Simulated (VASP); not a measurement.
# YTl (Fm-3m) in VASP: settings compared

YTl is run at these levels: PBE, PBE+U; tasks: single point.

Program: VASP 6.6.1. These are calculated values, not measurements. Logs are shortened: lines on timing, memory, paths and dates and some standing lists are left out, and cuts for length are marked.

### 1 The cell of the first run

It takes space group Fm-3m (No. 225, cubic). Conventional cell: a = 6.266 Å, b = 6.266 Å, c = 6.266 Å, α = 90.00°, β = 90.00°, γ = 90.00°. Within 4.1 Å of Y (site symmetry m-3m) lie 6 Tl at 3.13 Å. Within 4.1 Å of Tl (site symmetry m-3m) lie 6 Y at 3.13 Å.

### 2 Single point, PBE

INCAR

```
PREC     = Accurate       # precision mode
ENCUT    = 500            # plane-wave cutoff, eV
EDIFF    = 1E-6           # SCF threshold, eV
ISMEAR   = 0              # smearing method
SIGMA    = 0.0436         # smearing width, eV
LREAL    = F              # projectors in reciprocal space
LASPH    = T              # aspherical terms in the spheres
NELM     = 120            # most SCF steps
ALGO     = Normal         # electronic algorithm
ISIF     = 2              # what is computed and relaxed
LWAVE    = F              # write WAVECAR
LCHARG   = F              # write CHGCAR
GGA      = PE             # functional
NBANDS   = 19             # bands
GGA_COMPAT= F
```

KPOINTS

```
Automatic mesh
0
Gamma
  5 5 5
```

POSCAR

```
YTl
1.0
    0.0000000000      3.1331970000      3.1331970000
    3.1331970000      0.0000000000      3.1331970000
    3.1331970000      3.1331970000      0.0000000000
Y Tl
1 1
Direct
    0.0000000000      0.0000000000      0.0000000000
    0.5000000000      0.5000000000      0.5000000000
```

Potentials or basis: VASP PAW PBE potentials, release 64 (Y_sv, Tl_d).

On the command line:

```console
cat potpaw_PBE.64/Y_sv/POTCAR potpaw_PBE.64/Tl_d/POTCAR > POTCAR
mpirun -np 1 vasp_std > vasp.out
```

OUTCAR:

```text
PREC = Accurate
   ENCUT = 500
   EDIFF = 1E-6
   ISMEAR = 0
   LREAL = F
   LASPH = T
   NELM = 120
   ISIF = 2
   GGA = PE

 ion  position               nearest neighbor table
   1  0.000  0.000  0.000-   2 3.13   2 3.13   2 3.13   2 3.13   2 3.13   2 3.13
   2  0.500  0.500  0.500-   1 3.13   1 3.13   1 3.13   1 3.13   1 3.13   1 3.13

  LATTYP: Found a face centered cubic cell.
 ALAT       =     6.2663940000

  Lattice vectors:

 A1 = (   0.0000000000,   3.1331970000,   3.1331970000)
 A2 = (   3.1331970000,   0.0000000000,   3.1331970000)
 A3 = (   3.1331970000,   3.1331970000,   0.0000000000)

Analysis of symmetry for initial positions (statically):
=====================================================================
 Subroutine PRICEL returns:
 Original cell was already a primitive cell.

 Routine SETGRP: Setting up the symmetry group for a
 face centered cubic supercell.

 Subroutine GETGRP returns: Found 48 space group operations
 (whereof 48 operations were pure point group operations)
 out of a pool of 48 trial point group operations.

The static configuration has the point symmetry O_h .

Analysis of symmetry for dynamics (positions and initial velocities):
=====================================================================
 Subroutine PRICEL returns:
 Original cell was already a primitive cell.

 Routine SETGRP: Setting up the symmetry group for a
 face centered cubic supercell.

 Subroutine GETGRP returns: Found 48 space group operations
 (whereof 48 operations were pure point group operations)
 out of a pool of 48 trial point group operations.

The dynamic configuration has the point symmetry O_h .

 Subroutine INISYM returns: Found 48 space group operations
 (whereof 48 operations are pure point group operations),
 and found     1 'primitive' translations

----------------------------------------------------------------------------------------

                                     Primitive cell

  volume of cell :      61.5167

  direct lattice vectors                    reciprocal lattice vectors
     0.000000000  3.133197000  3.133197000    -0.159581412  0.159581412  0.159581412
     3.133197000  0.000000000  3.133197000     0.159581412 -0.159581412  0.159581412
     3.133197000  3.133197000  0.000000000     0.159581412  0.159581412 -0.159581412

  length of vectors
[... 61 lines left out ...]
   ISPIN  =      1    spin polarized calculation?
   LNONCOLLINEAR =      F non collinear calculations
   LSORBIT =      F    spin-orbit coupling
   LASPH  =      T    aspherical Exc in radial PAW
   ENCUT  =  500.0 eV  36.75 Ry    6.06 a.u.   8.08  8.08  8.08*2*pi/ulx,y,z
   NELM   =    120;   NELMIN=  2; NELMDL= -5     # of ELM steps
   EDIFF  = 0.1E-05   stopping-criterion for ELM
   LREAL  =      F    real-space projection
   EDIFFG = 0.1E-04   stopping-criterion for IOM
   NSW    =      0    number of steps for IOM
   IBRION =     -1    ionic relax: 0-MD 1-quasi-New 2-CG
   NFREE  =      0    steps in history (QN), initial steepest desc. (CG)
   ISIF   =      2    stress and relaxation
   ISYM   =      2    0-nonsym 1-usesym 2-fastsym
   POTIM  = 0.5000    time-step for ionic-motion
   TEBEG  =    0.0;   TEEND  =   0.0 temperature during run
   PSTRESS=    0.0 pullay stress
   NELECT =      24.0000    total number of electrons
   NUPDOWN=      -1.0000    fix difference up-down
   EMIN   =  10.00;   EMAX   =-10.00  energy-range for DOS
   EFERMI =   0.00;   METHOD = LEGACY
   ISMEAR =     0;   SIGMA  =   0.04  broadening in eV -4-tet -1-fermi 0-gaus
   EFERMI_NEDOS =   21; number of points for ismear=-14 and -15
   IALGO  =     38    algorithm
   IMIX   =      4    mixing-type and parameters
     AMIX     =   0.40;   BMIX     =  1.00
     AMIX_MAG =   1.60;   BMIX_MAG =  1.00
  volume/ion in A,a.u.               =      30.76       207.57
  Fermi-wavevector in a.u.,A,eV,Ry     =   1.196229  2.260544 19.469434  1.430963
  Thomas-Fermi vector in A             =   2.332174
   LORBIT       =      0    0 simple, 1 ext, 2 COOP (PROOUT), +10 PAW based schemes
   GGA     = PE    functional components
   LHFCALC =     F    Hartree Fock is set to
   AEXX    =    0.0000 exact exchange contribution
   IVDW    =     0    specifies the selected vdW correction
   LEPSILON=     F    determine dielectric tensor
   LRPA    =     F    only Hartree local field effects (RPA)
 non-spin polarized calculation
 Gauss-broadening in eV      SIGMA  =   0.04
  energy-cutoff  :      500.00
  volume of cell :       61.52
 maximum number of plane-waves:      1584
   NGX = 17   NGY = 17   NGZ = 17

 number of electron      24.0000005 magnetization

 Free energy of the ion-electron system (eV)
  ---------------------------------------------------
  ext. energy  EPLUGINS =         0.00000000
  ---------------------------------------------------
  free energy    TOTEN  =        -8.84614186 eV

  energy without entropy =       -8.83776253  energy(sigma->0) =       -8.84195220

 E-fermi :   4.3459     XC(G=0):  -9.7280

 val. band max:        4.3204517759   @ k =  -0.2000   0.2000   0.0000
 cond. band min:       4.3734625947   @ k =  -0.4000   0.2000   0.0000
 fundamental gap:      0.0530108188
 Fermi energy:         4.3459054698

 k-point     1 :       0.0000    0.0000    0.0000
  band No.  band energies     occupation
      1     -38.5951      2.00000
      2     -18.5443      2.00000
      3     -18.5443      2.00000
      4     -18.5443      2.00000
      5      -7.0138      2.00000
      6      -7.0138      2.00000
[... 197 lines left out ...]
      6      -6.9181      2.00000
[... 11 lines left out ...]
     18       9.3958      0.00000
     19      12.1288      0.00000

------------------------ aborting loop because EDIFF is reached ----------------------------------------

  FORCE on cell =-STRESS in cart. coord.  units (eV):
  Direction    XX          YY          ZZ          XY          YZ          ZX
  --------------------------------------------------------------------------------------
  -------------------------------------------------------------------------------------
  Total        0.1314411      0.1314411      0.1314411      0.0000000      0.0000000      0.0000000
  in kB        3.4233297      3.4233297      3.4233297      0.0000000      0.0000000      0.0000000
  external PRESSURE =       3.4233297 kB  Pullay stress =       0.0000000 kB

 VOLUME and BASIS-vectors are now :
 -----------------------------------------------------------------------------
  energy-cutoff  :      500.00
  volume of cell :       61.52
      direct lattice vectors                 reciprocal lattice vectors
     0.000000000  3.133197000  3.133197000    -0.159581412  0.159581412  0.159581412
     3.133197000  0.000000000  3.133197000     0.159581412 -0.159581412  0.159581412
     3.133197000  3.133197000  0.000000000     0.159581412  0.159581412 -0.159581412

 POSITION                                       TOTAL-FORCE (eV/Angst)
 -----------------------------------------------------------------------------------
      0.00000      0.00000      0.00000        -0.000000      0.000000      0.000000
      3.13320      3.13320      3.13320         0.000000     -0.000000     -0.000000
 -----------------------------------------------------------------------------------
    total drift:                                0.000000     -0.000000      0.000000

  FREE ENERGIE OF THE ION-ELECTRON SYSTEM (eV)
  ---------------------------------------------------
  free  energy   TOTEN  =        -8.8461418619 eV

  energy  without entropy=       -8.8377625334  energy(sigma->0) =       -8.84195220
```

OSZICAR:

```text
N       E                     dE             d eps       ncg     rms          rms(c)
DAV:   1     0.107512625691E+03    0.10751E+03   -0.12528E+04   380   0.117E+03
DAV:   2    -0.527949472283E+01   -0.11279E+03   -0.11074E+03   421   0.268E+02
DAV:   3    -0.928302173822E+01   -0.40035E+01   -0.39173E+01   590   0.359E+01
DAV:   4    -0.934437625501E+01   -0.61355E-01   -0.61219E-01   454   0.408E+00
DAV:   5    -0.934593941059E+01   -0.15632E-02   -0.15631E-02   488   0.555E-01    0.237E+01
DAV:   6    -0.892887002387E+01    0.41707E+00   -0.45269E-01   404   0.399E+00    0.153E+01
DAV:   7    -0.886557347490E+01    0.63297E-01   -0.69552E-01   435   0.464E+00    0.187E+00
DAV:   8    -0.885049509648E+01    0.15078E-01   -0.19084E-01   404   0.239E+00    0.429E-01
DAV:   9    -0.884620200823E+01    0.42931E-02   -0.18609E-02   401   0.725E-01    0.256E-01
DAV:  10    -0.884624393160E+01   -0.41923E-04   -0.81235E-04   461   0.183E-01    0.225E-01
DAV:  11    -0.884614296726E+01    0.10096E-03   -0.65268E-04   409   0.140E-01    0.119E-01
DAV:  12    -0.884614429398E+01   -0.13267E-05   -0.31440E-05   435   0.311E-02    0.582E-02
DAV:  13    -0.884614286694E+01    0.14270E-05   -0.33943E-06   445   0.967E-03    0.170E-02
DAV:  14    -0.884614177786E+01    0.10891E-05   -0.18540E-06   306   0.879E-03    0.686E-03
DAV:  15    -0.884614186192E+01   -0.84056E-07   -0.13086E-07   208   0.224E-03
   1 F= -.88461419E+01 E0= -.88419522E+01  d E =-.837933E-02
```

Wall time 9.3 s (1 thread of Intel Xeon 8481C, shared host); peak memory 0.19 GiB.

Results:

- Free energy: -8.8461 eV
- Pressure: 0.3 GPa
- Band gap on the k mesh: zero (bands 12 and 13 overlap by 1.79 eV)

Levels at points of the mesh, in eV from the Fermi level:
```
           k point  band 10  band 11  band 12  band 13  band 14  band 15
(0.00, 0.00, 0.00)    -7.89     1.74     1.74     1.74     2.65     2.65
```

Caveat: spin-orbit coupling is left out, which moves the levels of the heavy elements.

### 3 Single point, PBE

INCAR

```
SYSTEM = YTl
ALGO = Normal ; EDIFF = 1E-6
ENCUT = 500 ; GGA = PE
GGA_COMPAT = .FALSE. ; ISIF = 2
ISMEAR = 0 ; LASPH = .TRUE.
LCHARG = .FALSE. ; LREAL = .FALSE.
LWAVE = .FALSE. ; NBANDS = 19
NELM = 120 ; PREC = Accurate
SIGMA = 0.0436
```

KPOINTS

```
k-points
0
G
  5 5 5
  0 0 0
```

POSCAR is that of step 2.

Potentials or basis: VASP PAW PBE potentials, release 64 (Y_sv, Tl_d).

On the command line:

```console
cat potpaw_PBE.64/Y_sv/POTCAR potpaw_PBE.64/Tl_d/POTCAR > POTCAR
mpirun -np 1 vasp_std > vasp.out
```

Run time: 22 s. Hardware: 1 thread of Intel Xeon (Emerald Rapids), shared host; peak memory 0.19 GiB.

It converged, with:

```yaml
Free_energy: -8.8461 eV
Pressure: 0.3 GPa
Band_gap_on_the_k_mesh: zero (bands 12 and 13 overlap by 1.79 eV)
```

Levels at points of the mesh, in eV from the Fermi level:
| k point | band 10 | band 11 | band 12 | band 13 | band 14 | band 15 |
| --- | --- | --- | --- | --- | --- | --- |
| (0.00, 0.00, 0.00) | -7.89 | 1.74 | 1.74 | 1.74 | 2.65 | 2.65 |

Caveat: spin-orbit coupling is left out, which moves the levels of the heavy elements.

### 4 Single point, PBE+U

INCAR

```
  PREC = Accurate
  ENCUT = 500
  EDIFF = 1E-6
  ISMEAR = 0
  SIGMA = 0.0436
  LREAL = F
  LASPH = T
  NELM = 200
  ALGO = Normal
  ISIF = 2
  LWAVE = F
  LCHARG = T
  LMAXMIX = 4
  LDAU = T
  LDAUTYPE = 2
  LDAUL = 2 -1
  LDAUU = 5 0
  LDAUJ = 0 0
  LDAUPRINT = 1
  GGA = PE
  LELF = T
  LVHAR = T
  NBANDS = 19
  GGA_COMPAT = F
```

KPOINTS

```
Automatic mesh
0
Gamma
  5 5 5
```

POSCAR is that of step 3.

On the command line:

```console
cat potpaw_PBE.64/Y_sv/POTCAR potpaw_PBE.64/Tl_d/POTCAR > POTCAR
mpirun -np 1 vasp_std > vasp.out
```

Wall time 13 s (1 thread of Intel Xeon 8481C, shared host); peak memory 0.19 GiB.

It converged, with:

| Property | Result |
| --- | --- |
| Free energy | -7.1252 eV |
| Pressure | 5.2 GPa |
| Band gap on the k mesh | zero (bands 12 and 13 overlap by 2.45 eV) |

Levels at points of the mesh, in eV from the Fermi level:
```
           k point  band 7  band 8  band 9  band 10  band 11  band 12  band 13  band 14  band 15  band 16
(0.00, 0.00, 0.00)  -11.53  -11.53  -11.53    -8.44     2.14     2.14     2.14     3.11     3.11     3.31
```

Eigenvalues of the final occupation matrices:
| site | spin | trace | eigenvalues |
| --- | --- | --- | --- |
| site 1 d | 1 | 0.31 | 0.05 0.05 0.05 0.09 0.09 |
| site 1 d | 2 | 0.31 | 0.05 0.05 0.05 0.09 0.09 |

Caveat: the cell stands under pressure; spin-orbit coupling is left out, which moves the levels of the heavy elements; U without spin polarisation on a metal has little footing; the U is typed as a test and isn't derived for this compound.

### 5 Single point, PBE, non-collinear spin, zero start, spin-orbit coupling

INCAR

```
SYSTEM = YTl
  PREC = Accurate
  ENCUT = 500
  EDIFF = 1E-6
  ISMEAR = 0
  SIGMA = 0.0436
  LREAL = .FALSE.
  LASPH = .TRUE.
  NELM = 200
  ALGO = Normal
  ISIF = 2
  LWAVE = .FALSE.
  LCHARG = .TRUE.
  MAGMOM = 0 0 0 0 0 0
  LORBIT = 11
  LSORBIT = .TRUE.
  GGA_COMPAT = .FALSE.
  LORBMOM = .TRUE.
  LMAXMIX = 4
  GGA = PE
  LVHAR = .TRUE.
  NBANDS = 36
```

KPOINTS

```
regular mesh
0
G
  5 5 5
  0 0 0
```

POSCAR is that of step 4.

On the command line:

```console
cat potpaw_PBE.64/Y_sv/POTCAR potpaw_PBE.64/Tl_d/POTCAR > POTCAR
mpirun -np 1 vasp_ncl > vasp.out
```

It took 54 s on 1 thread of Intel Xeon 8481C, shared host; peak memory 0.34 GiB.

Results (log left out):

```
Free energy                                           : -9.3450 eV
Pressure                                              : 0.0 GPa
Net moment                                            : 0.00 μB per cell
Valence electrons inside the program's atomic spheres : Y 9.33; Tl 11.40
```

Moments on the atoms (μB; x, y, z):
```
Y   0.00 0.00 0.00
Tl  0.00 0.00 0.00
```

### 6 Overview

```csv
level,spin,U,gap on the mesh (eV),pressure (GPa)
PBE,off,-,none,0.3
PBE+U,off,Y d U = 5.0 eV,none,5.2
PBE,"non-collinear, zero start, SOC",-,-,0.0
```

Alike in all rows: task single point; potentials or basis VASP PAW PBE potentials, release 64 (Y_sv, Tl_d); cell as given; k mesh 5 × 5 × 5; cutoff (eV) 500; smearing gaussian 0.0436 eV.

The pressure there spans 0.0 GPa (PBE) to 5.2 GPa (PBE+U); a positive pressure means that this level wants a larger cell, a negative one a smaller.

Caveats: spin-orbit coupling is left out, which moves the levels of the heavy elements (at least some runs); the cell stands under pressure (at least some runs); U without spin polarisation on a metal has little footing (at least some runs); the U is typed as a test and isn't derived for this compound (at least some runs).

Total energies depend on the potentials used, so only differences within one code and one set of settings carry meaning.

The gap in the log of VASP goes by the Fermi energy; the results here count the filled bands.